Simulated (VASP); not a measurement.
# Ta24Br in VASP: single point with PBE

Aim: the single point of Ta24Br with PBE.

Everything below comes from runs of VASP 6.6.1. Logs are shortened: lines on timing, memory, paths and dates and some standing lists are left out, and cuts for length are marked.

## (1) The cell of the first run

The cell holds a slab with vacuum, 25 atoms: a = 6.620 Å, b = 8.600 Å, c = 20.022 Å, α = 90.00°, β = 90.00°, γ = 54.74°.

## (2) Single point, PBE

INCAR reads:

```
PREC = Accurate ; ENCUT = 400
EDIFF = 1E-6 ; ISMEAR = -1
SIGMA = 0.1 ; LREAL = False
LASPH = True ; NELM = 120
ALGO = Normal ; ISIF = 2
LWAVE = False ; LCHARG = True
GGA = PE ; LELF = True
LVHAR = True ; NBANDS = 154
GGA_COMPAT = False ; NELMDL = -8
```

KPOINTS reads:

```
regular mesh
0
Gamma
  3 2 1
```

POSCAR reads:

```
Ta24Br
1.0
    6.6200000000      0.0000000000      0.0000000000
    4.9650000000      7.0215700000      0.0000000000
    0.0000000000      0.0000000000     20.0215700000
Ta Br
24 1
Direct
   -0.2499975077      0.3333300102      0.0499461331
    0.2500024923      0.3333300102      0.0499461331
   -0.2499950154      0.6666600205      0.0499461331
    0.2500049846      0.6666600205      0.0499461331
   -0.2500032044      1.0000042725      0.0499461331
    0.2499967956      1.0000042725      0.0499461331
    0.0209302989      0.0000284837      0.1603820280
    0.5145928279     -0.0018941633      0.1593880999
   -0.0059544608      0.3360359578      0.1670498368
    0.5153438358      0.3010722673      0.1708007913
    0.0086849507      0.6636265109      0.1675492981
    0.4944938383      0.6545117403      0.1781228945
   -0.2536894446      0.3421599443      0.2964652622
    0.2840372400      0.3136905279      0.2892680244
   -0.2332110229      0.6470205381      0.2886287139
    0.2719648116      0.6375212381      0.2845680933
   -0.2489989172      0.9964295734      0.2903668394
    0.2786371552      0.9713639542      0.2949468998
    0.0039458919     -0.0182722667      0.4094933614
    0.5484755622     -0.0324286449      0.4046635703
    0.0308755444      0.3261236447      0.3991445226
    0.5401704628      0.3100446197      0.4023360805
    0.0112392818      0.6453969696      0.3992044580
    0.5253398964      0.6270392519      0.4047684572
    0.1829456829      1.0939576192      0.5158436626
```

Potentials or basis: VASP PAW PBE potentials, release 64 (Ta_pv, Br).

Launch:

```console
$ cat potpaw_PBE.64/Ta_pv/POTCAR potpaw_PBE.64/Br/POTCAR > POTCAR
$ mpirun -np 1 vasp_std > vasp.out
```

OUTCAR:

```text
PREC = Accurate
   ENCUT = 400
   EDIFF = 1E-6
   ISMEAR = -1
   LREAL = False
   LASPH = True
   NELM = 120
   ISIF = 2
   GGA = PE
   NELMDL = -8

 ion  position               nearest neighbor table
   1  0.750  0.333  0.050-   9 2.86   5 2.87   6 2.87   4 2.87   3 2.87  10 2.97   7 3.22   2 3.31
                             2 3.31  12 3.42
   2  0.250  0.333  0.050-   6 2.87   5 2.87   3 2.87   4 2.87   9 2.89  10 2.91   8 3.22  11 3.31
                             1 3.31   1 3.31
   3  0.750  0.667  0.050-   2 2.87   1 2.87   6 2.87   5 2.87  11 2.90  12 3.11   8 3.20   9 3.30
                             4 3.31   4 3.31
   4  0.250  0.667  0.050-  11 2.85   1 2.87   2 2.87   5 2.87   6 2.87  12 3.00   7 3.22   3 3.31
                             3 3.31  10 3.53
   5  0.750  0.000  0.050-   8 2.69   7 2.85   1 2.87   2 2.87   4 2.87   3 2.87  10 3.21   6 3.31
                             6 3.31  11 3.34
   6  0.250  0.000  0.050-   7 2.68   8 2.80   2 2.87   1 2.87   3 2.87   4 2.87   5 3.31   5 3.31
                             9 3.33  12 3.53
   7  0.021  0.000  0.160-   6 2.68   9 2.79  10 2.82  12 2.83   5 2.85  11 2.94  18 3.12  17 3.17
                             1 3.22   4 3.22   8 3.26   8 3.36  16 3.56
   8  0.515  0.998  0.159-  10 2.62   5 2.69   6 2.80  11 2.85   9 2.96  17 3.05  12 3.06   3 3.20
                            18 3.21   2 3.22   7 3.26   7 3.36  14 3.42  15 3.57
   9  0.994  0.336  0.167-   7 2.79  12 2.83   1 2.86  11 2.87   2 2.89   8 2.96  14 3.05  13 3.05
[... 16 lines left out ...]
                             7 3.17  10 3.21  18 3.26  23 3.29  18 3.37  11 3.39
  18  0.279  0.971  0.295-  15 2.80  20 2.82  19 2.90  16 2.90  14 2.97  13 3.10   7 3.12   8 3.21
                            12 3.23  21 3.25  17 3.26  24 3.27  17 3.37
  19  0.004  0.982  0.409-  22 2.72  25 2.86  23 2.87  17 2.87  18 2.90  24 3.01  21 3.08  20 3.09
                            13 3.40  16 3.48  20 3.54
  20  0.548  0.968  0.405-  23 2.70  17 2.73  18 2.82  22 2.91  25 2.99  21 3.01  24 3.02  19 3.09
                            15 3.24  14 3.35  19 3.54
  21  0.031  0.326  0.399-  23 2.67  14 2.73  13 2.74  24 2.81  25 2.85  20 3.01  19 3.08  15 3.16
                            18 3.25  22 3.29  22 3.33
  22  0.540  0.310  0.402-  13 2.62  24 2.67  19 2.72  14 2.82  20 2.91  23 2.99  17 3.15  21 3.29
                            16 3.30  21 3.33
  23  0.011  0.645  0.399-  21 2.67  20 2.70  15 2.74  16 2.85  19 2.87  22 2.99  14 3.21  17 3.29
                            24 3.31  24 3.32
  24  0.525  0.627  0.405-  22 2.67  21 2.81  15 2.88  16 2.90  13 2.95  19 3.01  20 3.02  18 3.27
                            23 3.31  23 3.32
  25  0.183  0.094  0.516-  21 2.85  19 2.86  20 2.99

  LATTYP: Found a simple monoclinic cell.
 ALAT       =     6.6200000000
 B/A-ratio  =     3.0244063444
 C/A-ratio  =     1.0897246863
 COS(beta)  =    -0.2294157443

  Lattice vectors:

 A1 = (   6.6200000000,   0.0000000000,   0.0000000000)
 A2 = (   0.0000000000,   0.0000000000, -20.0215700000)
 A3 = (  -1.6550000000,   7.0215700000,   0.0000000000)

Analysis of symmetry for initial positions (statically):
=====================================================================
 Subroutine PRICEL returns:
 Original cell was already a primitive cell.

 Routine SETGRP: Setting up the symmetry group for a
 simple monoclinic supercell.

 Subroutine GETGRP returns: Found  1 space group operations
 (whereof  1 operations were pure point group operations)
 out of a pool of  4 trial point group operations.

The static configuration has the point symmetry C_1 .

Analysis of symmetry for dynamics (positions and initial velocities):
=====================================================================
 Subroutine PRICEL returns:
 Original cell was already a primitive cell.

 Routine SETGRP: Setting up the symmetry group for a
 simple monoclinic supercell.

 Subroutine GETGRP returns: Found  1 space group operations
 (whereof  1 operations were pure point group operations)
 out of a pool of  4 trial point group operations.

The dynamic configuration has the point symmetry C_1 .

 Subroutine INISYM returns: Found  1 space group operations
 (whereof  1 operations are pure point group operations),
 and found     1 'primitive' translations

----------------------------------------------------------------------------------------

                                     Primitive cell

  volume of cell :     930.6585

  direct lattice vectors                    reciprocal lattice vectors
[... 93 lines left out ...]
|     classes:                                                                |
|                                                                             |
|        The reciprocal lattice is simple monoclinic,                         |
|        whereas your k-lattice is base centered orthorhombic.                |
|                                                                             |
|     Results are often still useful ...                                      |
|                                                                             |
 -----------------------------------------------------------------------------

 Subroutine IBZKPT returns following result:
 ===========================================

 Found      4 irreducible k-points:

 Following reciprocal coordinates:
            Coordinates               Weight
  0.000000  0.000000  0.000000      1.000000
  0.333333  0.000000  0.000000      2.000000
  0.000000  0.500000  0.000000      1.000000
  0.333333  0.500000  0.000000      2.000000
   k-points           NKPTS =      4   k-points in BZ     NKDIM =      4   number of bands    NBANDS=    154
   number of dos      NEDOS =    301   number of ions     NIONS =     25
   total plane-waves  NPLWV = 376320
   dimension x,y,z NGX =    48 NGY =   56 NGZ =  140
   dimension x,y,z NGXF=    96 NGYF=  112 NGZF=  280
   ions per type =              24   1
   NGX,Y,Z   is equivalent  to a cutoff of  12.05, 10.83, 11.62 a.u.
   NGXF,Y,Z  is equivalent  to a cutoff of  24.11, 21.65, 23.25 a.u.
 SYSTEM =  unknown system
   PREC   = accura    normal or accurate (medium, high low for compatibility)
   ISTART =      0    job   : 0-new  1-cont  2-samecut
   ICHARG =      2    charge: 1-file 2-atom 10-const
   ISPIN  =      1    spin polarized calculation?
   LNONCOLLINEAR =      F non collinear calculations
   LSORBIT =      F    spin-orbit coupling
   LASPH  =      T    aspherical Exc in radial PAW
   ENCUT  =  400.0 eV  29.40 Ry    5.42 a.u.  10.80 14.02 32.65*2*pi/ulx,y,z
   NELM   =    120;   NELMIN=  2; NELMDL= -8     # of ELM steps
   EDIFF  = 0.1E-05   stopping-criterion for ELM
   LREAL  =      F    real-space projection
   EDIFFG = 0.1E-04   stopping-criterion for IOM
   NSW    =      0    number of steps for IOM
   IBRION =     -1    ionic relax: 0-MD 1-quasi-New 2-CG
   NFREE  =      0    steps in history (QN), initial steepest desc. (CG)
   ISIF   =      2    stress and relaxation
   ISYM   =      2    0-nonsym 1-usesym 2-fastsym
   POTIM  = 0.5000    time-step for ionic-motion
   TEBEG  =    0.0;   TEEND  =   0.0 temperature during run
   PSTRESS=    0.0 pullay stress
   NELECT =     271.0000    total number of electrons
   NUPDOWN=      -1.0000    fix difference up-down
   EMIN   =  10.00;   EMAX   =-10.00  energy-range for DOS
   EFERMI =   0.00;   METHOD = LEGACY
   ISMEAR =    -1;   SIGMA  =   0.10  broadening in eV -4-tet -1-fermi 0-gaus
   EFERMI_NEDOS =   21; number of points for ismear=-14 and -15
   IALGO  =     38    algorithm
   IMIX   =      4    mixing-type and parameters
     AMIX     =   0.40;   BMIX     =  1.00
     AMIX_MAG =   1.60;   BMIX_MAG =  1.00
  volume/ion in A,a.u.               =      37.23       251.22
  Fermi-wavevector in a.u.,A,eV,Ry     =   1.085095  2.050532 16.019927  1.177431
  Thomas-Fermi vector in A             =   2.221201
   LORBIT       =      0    0 simple, 1 ext, 2 COOP (PROOUT), +10 PAW based schemes
   GGA     = PE    functional components
   LHFCALC =     F    Hartree Fock is set to
   AEXX    =    0.0000 exact exchange contribution
   IVDW    =     0    specifies the selected vdW correction
   LEPSILON=     F    determine dielectric tensor
   LRPA    =     F    only Hartree local field effects (RPA)
 non-spin polarized calculation
  energy-cutoff  :      400.00
  volume of cell :      930.66
 maximum number of plane-waves:     16914
 NGX is ok and might be reduce to    48
   NGX = 21   NGY = 29   NGZ = 65

 number of electron     271.0000012 magnetization

 Free energy of the ion-electron system (eV)
  ---------------------------------------------------
  ext. energy  EPLUGINS =         0.00000000
  ---------------------------------------------------
  free energy    TOTEN  =      -272.08054973 eV

  energy without entropy =     -270.93016045  energy(sigma->0) =     -271.50535509

 E-fermi :   0.5105     XC(G=0):  -7.1831

 val. band max:        0.5095792170   @ k =   0.0000   0.0000   0.0000
 cond. band min:       0.5175221767   @ k =   0.3333   0.5000   0.0000
 fundamental gap:      0.0079429597
 Fermi energy:         0.5105297518

 k-point     1 :       0.0000    0.0000    0.0000
  band No.  band energies     occupation
      1     -34.0760      2.00000
      2     -33.9998      2.00000
      3     -33.9855      2.00000
      4     -33.9781      2.00000
      5     -33.9428      2.00000
      6     -33.9161      2.00000
[... 589 lines left out ...]
    146       1.3440      0.00048
    147       1.4962      0.00010
 [bands above 147 left out]

------------------------ aborting loop because EDIFF is reached ----------------------------------------

  FORCE on cell =-STRESS in cart. coord.  units (eV):
  Direction    XX          YY          ZZ          XY          YZ          ZX
  --------------------------------------------------------------------------------------
  -------------------------------------------------------------------------------------
  Total      -12.4298407    -13.1671776    -12.2603538     -0.0332826      1.9928777     -2.4143604
  in kB      -21.3986214    -22.6679855    -21.1068409     -0.0572977      3.4308433     -4.1564478
  external PRESSURE =     -21.7244826 kB  Pullay stress =       0.0000000 kB

 VOLUME and BASIS-vectors are now :
 -----------------------------------------------------------------------------
  energy-cutoff  :      400.00
  volume of cell :      930.66
      direct lattice vectors                 reciprocal lattice vectors
     6.620000000  0.000000000  0.000000000     0.151057402 -0.106813718  0.000000000
     4.965000000  7.021570000  0.000000000     0.000000000  0.142418291  0.000000000
     0.000000000  0.000000000 20.021570000     0.000000000  0.000000000  0.049946133

 POSITION                                       TOTAL-FORCE (eV/Angst)
 -----------------------------------------------------------------------------------
      6.62000      2.34050      1.00000         0.047131      0.027030      0.681666
      3.31000      2.34050      1.00000        -0.129104      0.110292      0.546546
      8.27500      4.68100      1.00000        -0.110821     -0.245388      0.723538
      4.96500      4.68100      1.00000         0.086899     -0.186162      0.667720
      4.96500      0.00003      1.00000         0.406570     -0.114218     -0.149701
      1.65500      0.00003      1.00000         0.219670      0.075212     -0.133047
[... 17 lines left out ...]
      6.59100      4.40280      8.10410         0.564426      1.301891     -0.324338
      1.67760      0.65973     10.32800         0.035370     -0.346554     -0.994943
 -----------------------------------------------------------------------------------
    total drift:                               -0.000315      0.000375      0.001132

  FREE ENERGIE OF THE ION-ELECTRON SYSTEM (eV)
  ---------------------------------------------------
  free  energy   TOTEN  =      -272.0805497294 eV

  energy  without entropy=     -270.9301604522  energy(sigma->0) =     -271.50535509
```

Wall time 37 min (1 thread of AMD EPYC 7R13, shared host); peak memory 0.91 GiB.

Results:

```yaml
Free_energy: -272.0805 eV
Largest_force: 3.210 eV/Å
Band_gap_on_the_k_mesh: zero (an odd number of electrons rules out a gap without spin polarisation)
```

Forces on the atoms (eV/Å):
```
Ta   0.047  0.027  0.682
Ta  -0.129  0.110  0.547
Ta  -0.111 -0.245  0.724
Ta   0.087 -0.186  0.668
Ta   0.407 -0.114 -0.150
Ta   0.220  0.075 -0.133
Ta  -0.960 -0.603  1.202
Ta  -1.665 -0.925  1.424
Ta   0.579 -0.281 -0.211
Ta   1.043  2.026 -0.388
Ta  -0.078 -0.452 -0.463
Ta   0.974  0.316 -2.124
Ta   0.671 -2.540 -1.844
Ta  -1.338  0.309 -0.366
Ta   0.496  0.585 -0.223
Ta  -0.540  1.820  1.431
Ta   0.991 -1.368 -1.106
Ta  -0.198  0.850 -0.380
Ta   0.580 -0.323 -0.282
Ta  -0.750  0.360  0.390
Ta  -0.613 -0.714  1.049
Ta  -1.558  0.131  0.566
Ta   1.247  0.188  0.309
Ta   0.564  1.302 -0.324
Br   0.035 -0.347 -0.995
```

Levels at points of the mesh, in eV from the Fermi level:
```csv
k point,band 132,band 133,band 134,band 135,band 136,band 137,band 138,band 139
"(0.00, 0.00, 0.00)",0.00,0.09,0.13,0.21,0.25,0.27,0.33,0.35
"(0.00, 0.50, 0.00)",-0.01,0.03,0.11,0.20,0.23,0.30,0.33,0.40
```

Caveat: the k points lie up to 0.39 Å⁻¹ apart, too coarse for converged energies and pressures of a metal; the atoms stand as in a frame of molecular dynamics; there is no dipole correction, which matters where the two faces differ; spin-orbit coupling is left out, which moves the levels of the heavy elements.
